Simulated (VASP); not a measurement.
# HgTe (P1) in VASP: single point with r2SCAN

Aim: the single point of HgTe with r2SCAN.

Program: VASP 6.6.1. These are calculated values, not measurements. Logs are shortened: lines on timing, memory, paths and dates and some standing lists are left out, and cuts for length are marked.

## (1) The cell of the first run

The typed cell holds 2 atoms: a = 4.642 Å, b = 4.585 Å, c = 4.612 Å, α = 60.47°, β = 60.34°, γ = 59.45°.

## (2) Single point, r2SCAN (atoms moved at random and the cell strained at random)

File POSCAR:

```
HgTe
1.0
   -0.0105886877      3.2655692627      3.2996415851
    3.2116915071      0.0167813573      3.2722715401
    3.2479975368      3.2745052474     -0.0195246724
Hg Te
1 1
Direct
   -0.0201094438      0.0278728756     -0.0126023026
    0.2701094438      0.2221271244      0.2626023026
```

File INCAR.step1:

```
SYSTEM = HgTe
ALGO     = Normal         ! electronic algorithm
EDIFF    = 1E-4           ! SCF threshold, eV
ENCUT    = 520            ! plane-wave cutoff, eV
GGA      = PE             ! functional
ISMEAR   = 0              ! smearing method
LASPH    = .True.         ! aspherical terms in the spheres
LCHARG   = .False.        ! write CHGCAR
LREAL    = .False.        ! projectors in reciprocal space
LWAVE    = .True.         ! write WAVECAR
NBANDS   = 16             ! bands
NELM     = 100            ! most SCF steps
PREC     = Accurate       ! precision mode
SIGMA    = 0.05           ! smearing width, eV
```

File INCAR.step2:

```
SYSTEM = HgTe
ALGO     = Normal         ! electronic algorithm
EDIFF    = 1E-6           ! SCF threshold, eV
ENCUT    = 520            ! plane-wave cutoff, eV
ISIF     = 2              ! what is computed and relaxed
ISMEAR   = 0              ! smearing method
ISTART   = 1            
LASPH    = .True.         ! aspherical terms in the spheres
LCHARG   = .False.        ! write CHGCAR
LMIXTAU  = .True.       
LREAL    = .False.        ! projectors in reciprocal space
LWAVE    = .False.        ! write WAVECAR
METAGGA  = R2SCAN         ! meta-GGA
NBANDS   = 16             ! bands
NELM     = 100            ! most SCF steps
PREC     = Accurate       ! precision mode
SIGMA    = 0.05           ! smearing width, eV
```

File KPOINTS:

```
k-points
0
Gamma
  10 10 10
  0 0 0
```

Potentials or basis: VASP PAW PBE potentials, release 64 (Hg, Te).

On the command line:

```console
$ cat potpaw_PBE.64/Hg/POTCAR potpaw_PBE.64/Te/POTCAR > POTCAR
$ cp INCAR.step1 INCAR
$ mpirun -np 1 vasp_std > vasp.out
$ cp INCAR.step2 INCAR
$ mpirun -np 1 vasp_std > vasp.out
```

OUTCAR:

```text
SYSTEM = HgTe
   EDIFF = 1E-6
   ENCUT = 520
   ISIF = 2
   ISMEAR = 0
   ISTART = 1
   LASPH = .True.
   LREAL = .False.
   METAGGA = R2SCAN
   NELM = 100
   PREC = Accurate

 ion  position               nearest neighbor table
   1  0.980  0.028  0.987-   2 2.69   2 2.76   2 2.87   2 3.01
   2  0.270  0.222  0.263-   1 2.69   1 2.76   1 2.87   1 3.01

  Warning from LATTYP: Got some problem with cell dimensions!
  Tried to take original basis but could not verify dimensions!
  LATTYP: Found a triclinic cell.
 ALAT       =     4.5850850573
 B/A-ratio  =     2.4459637436
 C/A-ratio  =     2.6698694088
 COS(alpha) =     0.0001312854
 COS(beta)  =     0.5711671930
 COS(gamma) =     0.8134392309

  Lattice vectors:

 A1 = (  -3.2116915071,  -0.0167813573,  -3.2722715401)
 A2 = (  -6.3976656722,   6.4897304382,  -6.5366977076)
 A3 = (  -3.2268201614,  -9.8056437728,  -6.5797584978)

Analysis of symmetry for initial positions (statically):
=====================================================================
 Subroutine PRICEL returns:
 Original cell was already a primitive cell.

 Routine SETGRP: Setting up the symmetry group for a
 triclinic supercell.

 Subroutine GETGRP returns: Found  1 space group operations
 (whereof  1 operations were pure point group operations)
 out of a pool of  2 trial point group operations.

The static configuration has the point symmetry C_1 .

Analysis of symmetry for dynamics (positions and initial velocities):
=====================================================================
 Subroutine PRICEL returns:
 Original cell was already a primitive cell.

 Routine SETGRP: Setting up the symmetry group for a
 triclinic supercell.

 Subroutine GETGRP returns: Found  1 space group operations
 (whereof  1 operations were pure point group operations)
 out of a pool of  2 trial point group operations.

The dynamic configuration has the point symmetry C_1 .

 Subroutine INISYM returns: Found  1 space group operations
 (whereof  1 operations are pure point group operations),
 and found     1 'primitive' translations

----------------------------------------------------------------------------------------

                                     Primitive cell

  volume of cell :      69.5473

  direct lattice vectors                    reciprocal lattice vectors
    -0.010588688  3.265569263  3.299641585    -0.154073579  0.153723302  0.150432846
     3.211691507  0.016781357  3.272271540     0.156274311 -0.154096916  0.153007192
     3.247997537  3.274505247 -0.019524672     0.152852236  0.152875573 -0.150806460

  length of vectors
     4.642379704  4.585085057  4.612185363     0.264574304  0.267541998  0.263585537

  position of ions in fractional coordinates (direct lattice)
     0.979890556  0.027872876  0.987397697
     0.270109444  0.222127124  0.262602303

  ion indices of the primitive-cell ions
   primitive index   ion index
                 1           1
                 2           2

----------------------------------------------------------------------------------------

 KPOINTS: k-points

Automatic generation of k-mesh.
 Grid dimensions read from file:
 generate k-points for:   10   10   10

 Generating k-lattice:

  Cartesian coordinates                     Fractional coordinates (reciprocal lattice)
    -0.015407358  0.015372330  0.015043285     0.100000000  0.000000000  0.000000000
     0.015627431 -0.015409692  0.015300719     0.000000000  0.100000000  0.000000000
     0.015285224  0.015287557 -0.015080646    -0.000000000  0.000000000  0.100000000

  Length of vectors
     0.026457430  0.026754200  0.026358554

  Shift w.r.t. Gamma in fractional coordinates (k-lattice)
     0.000000000  0.000000000  0.000000000

 Subroutine IBZKPT returns following result:
 ===========================================

 Found    504 irreducible k-points:

 Following reciprocal coordinates:
            Coordinates               Weight
  0.000000  0.000000  0.000000      1.000000
  0.100000 -0.000000  0.000000      2.000000
  0.200000 -0.000000  0.000000      2.000000
  0.300000  0.000000 -0.000000      2.000000
  0.400000  0.000000 -0.000000      2.000000
  0.500000 -0.000000 -0.000000      1.000000
[... 16 lines left out ...]
 -0.400000  0.200000 -0.000000      2.000000
 -0.300000  0.200000 -0.000000      2.000000
 [... further k-points ...]
   k-points           NKPTS =    504   k-points in BZ     NKDIM =    504   number of bands    NBANDS=     16
   number of dos      NEDOS =    301   number of ions     NIONS =      2
   total plane-waves  NPLWV =  46656
   dimension x,y,z NGX =    36 NGY =   36 NGZ =   36
   dimension x,y,z NGXF=    72 NGYF=   72 NGZF=   72
   ions per type =               1   1
   NGX,Y,Z   is equivalent  to a cutoff of  12.89, 13.05, 12.98 a.u.
   NGXF,Y,Z  is equivalent  to a cutoff of  25.78, 26.11, 25.95 a.u.
 SYSTEM =  HgTe
   PREC   = accura    normal or accurate (medium, high low for compatibility)
   ISTART =      1    job   : 0-new  1-cont  2-samecut
   ICHARG =      0    charge: 1-file 2-atom 10-const
   ISPIN  =      1    spin polarized calculation?
   LNONCOLLINEAR =      F non collinear calculations
   LSORBIT =      F    spin-orbit coupling
   LASPH  =      T    aspherical Exc in radial PAW
   ENCUT  =  520.0 eV  38.22 Ry    6.18 a.u.   8.63  8.53  8.58*2*pi/ulx,y,z
   NELM   =    100;   NELMIN=  2; NELMDL=  0     # of ELM steps
   EDIFF  = 0.1E-05   stopping-criterion for ELM
   LREAL  =      F    real-space projection
   EDIFFG = 0.1E-04   stopping-criterion for IOM
   NSW    =      0    number of steps for IOM
   IBRION =     -1    ionic relax: 0-MD 1-quasi-New 2-CG
   NFREE  =      0    steps in history (QN), initial steepest desc. (CG)
   ISIF   =      2    stress and relaxation
   ISYM   =      2    0-nonsym 1-usesym 2-fastsym
   POTIM  = 0.5000    time-step for ionic-motion
   TEBEG  =    0.0;   TEEND  =   0.0 temperature during run
   PSTRESS=    0.0 pullay stress
   NELECT =      18.0000    total number of electrons
   NUPDOWN=      -1.0000    fix difference up-down
   EMIN   =  10.00;   EMAX   =-10.00  energy-range for DOS
   EFERMI =   0.00;   METHOD = LEGACY
   ISMEAR =     0;   SIGMA  =   0.05  broadening in eV -4-tet -1-fermi 0-gaus
   EFERMI_NEDOS =   21; number of points for ismear=-14 and -15
   IALGO  =     38    algorithm
   IMIX   =      4    mixing-type and parameters
     AMIX     =   0.40;   BMIX     =  1.00
     AMIX_MAG =   1.60;   BMIX_MAG =  1.00
  volume/ion in A,a.u.               =      34.77       234.66
  Fermi-wavevector in a.u.,A,eV,Ry     =   1.043291  1.971535 14.809355  1.088457
  Thomas-Fermi vector in A             =   2.177994
   LORBIT       =      0    0 simple, 1 ext, 2 COOP (PROOUT), +10 PAW based schemes
   METAGGA = R2SCAN    functional components
   LHFCALC =     F    Hartree Fock is set to
   AEXX    =    0.0000 exact exchange contribution
   IVDW    =     0    specifies the selected vdW correction
   LEPSILON=     F    determine dielectric tensor
   LRPA    =     F    only Hartree local field effects (RPA)
 non-spin polarized calculation
 Gauss-broadening in eV      SIGMA  =   0.05
  energy-cutoff  :      520.00
  volume of cell :       69.55
 maximum number of plane-waves:      1895
   NGX = 17   NGY = 17   NGZ = 17

 number of electron      18.0000000 magnetization

 Free energy of the ion-electron system (eV)
  ---------------------------------------------------
  ext. energy  EPLUGINS =         0.00000000
  ---------------------------------------------------
  free energy    TOTEN  =       -75.08820321 eV

  energy without entropy =      -75.08816599  energy(sigma->0) =      -75.08818460

 E-fermi :   2.6237     XC(G=0):  -9.1730

 val. band max:        2.5911268611   @ k =   0.0000   0.0000   0.0000
 cond. band min:       2.6561401981   @ k =   0.0000   0.0000   0.0000
 fundamental gap:      0.0650133370
 Fermi energy:         2.6236945365

 k-point     1 :       0.0000    0.0000    0.0000
  band No.  band energies     occupation
      1      -9.6795      2.00000
      2      -5.1272      2.00000
      3      -5.0069      2.00000
      4      -4.7566      2.00000
      5      -4.4417      2.00000
      6      -4.4020      2.00000
[... 8 lines left out ...]
     15      12.2416      0.00000
     16      12.5012      0.00000

 k-point     2 :       0.1000   -0.0000    0.0000
  band No.  band energies     occupation
      1      -9.6245      2.00000
      2      -5.1149      2.00000
      3      -4.9806      2.00000
      4      -4.7422      2.00000
      5      -4.4438      2.00000
      6      -4.4068      2.00000
[... 8 lines left out ...]
     15      11.6970      0.00000
     16      11.8839      0.00000

 k-point     3 :       0.2000   -0.0000    0.0000
  band No.  band energies     occupation
      1      -9.4746      2.00000
      2      -5.0647      2.00000
      3      -4.9081      2.00000
      4      -4.7063      2.00000
      5      -4.4443      2.00000
      6      -4.4185      2.00000
[... 8 lines left out ...]
     15      11.3278      0.00000
     16      11.4941      0.00000

 k-point     4 :       0.3000    0.0000   -0.0000
  band No.  band energies     occupation
      1      -9.2771      2.00000
      2      -4.9571      2.00000
      3      -4.8029      2.00000
      4      -4.6568      2.00000
      5      -4.4370      2.00000
      6      -4.4225      2.00000
[... 8 lines left out ...]
     15      11.4233      0.00000
     16      11.8005      0.00000
[... 324 lines left out ...]
 k-point    22 :       0.5000    0.2000    0.0000
  band No.  band energies     occupation
      1      -8.9923      2.00000
      2      -4.7916      2.00000
      3      -4.7021      2.00000
      4      -4.4959      2.00000
      5      -4.4211      2.00000
      6      -4.2204      2.00000
[... 8 lines left out ...]
     15      12.9333      0.00000
     16      13.0736      0.00000

 k-point    23 :      -0.4000    0.2000   -0.0000
  band No.  band energies     occupation
      1      -8.9897      2.00000
      2      -4.8222      2.00000
      3      -4.7213      2.00000
      4      -4.4862      2.00000
      5      -4.4289      2.00000
      6      -4.0986      2.00000
[... 8 lines left out ...]
     15      11.9690      0.00000
     16      12.9704      0.00000

 k-point    24 :      -0.3000    0.2000   -0.0000
  band No.  band energies     occupation
      1      -9.0960      2.00000
      2      -4.9117      2.00000
      3      -4.7844      2.00000
      4      -4.5222      2.00000
      5      -4.4279      2.00000
      6      -4.2472      2.00000
[... 8 lines left out ...]
     15      12.3571      0.00000
     16      13.3562      0.00000

 [... further k-points ...]

------------------------ aborting loop because EDIFF is reached ----------------------------------------

  FORCE on cell =-STRESS in cart. coord.  units (eV):
  Direction    XX          YY          ZZ          XY          YZ          ZX
  --------------------------------------------------------------------------------------
  -------------------------------------------------------------------------------------
  Total        0.7351653      0.5149559      0.6925993     -0.1443054      0.3657230     -0.7807198
  in kB       16.9361797     11.8631635     15.9555774     -3.3243976      8.4252476    -17.9856304
  external PRESSURE =      14.9183068 kB  Pullay stress =       0.0000000 kB

 VOLUME and BASIS-vectors are now :
 -----------------------------------------------------------------------------
  energy-cutoff  :      520.00
  volume of cell :       69.55
      direct lattice vectors                 reciprocal lattice vectors
    -0.010588688  3.265569263  3.299641585    -0.154073579  0.153723302  0.150432846
     3.211691507  0.016781357  3.272271540     0.156274311 -0.154096916  0.153007192
     3.247997537  3.274505247 -0.019524672     0.152852236  0.152875573 -0.150806460

 POSITION                                       TOTAL-FORCE (eV/Angst)
 -----------------------------------------------------------------------------------
      3.28621      6.43361      3.30522        -0.263129      0.591092      0.091878
      1.56348      1.74568      1.61300         0.263129     -0.591092     -0.091878
 -----------------------------------------------------------------------------------
    total drift:                               -0.000046      0.000464      0.000065

  FREE ENERGIE OF THE ION-ELECTRON SYSTEM (eV)
  ---------------------------------------------------
  free  energy   TOTEN  =       -75.0882032089 eV

  energy  without entropy=      -75.0881659920  energy(sigma->0) =      -75.08818460
```

Run time: 40 min. Hardware: 1 thread of Intel Xeon 8259CL, shared host; peak memory 0.68 GiB.

What came out:

* Free energy: -75.0882 eV
* Pressure: 1.5 GPa
* Largest force: 0.654 eV/Å
* Band gap on the k mesh: 0.07 eV

Forces in eV/Å, atoms in the order of the input:
```
Hg  -0.263  0.591  0.092
Te   0.263 -0.591 -0.092
```

Caveat: the cell differs from its parent crystal (atoms moved at random and the cell strained at random); the PAW data sets were made with another functional, which shifts forces and pressure a little; spin-orbit coupling is left out, which moves the levels of the heavy elements.
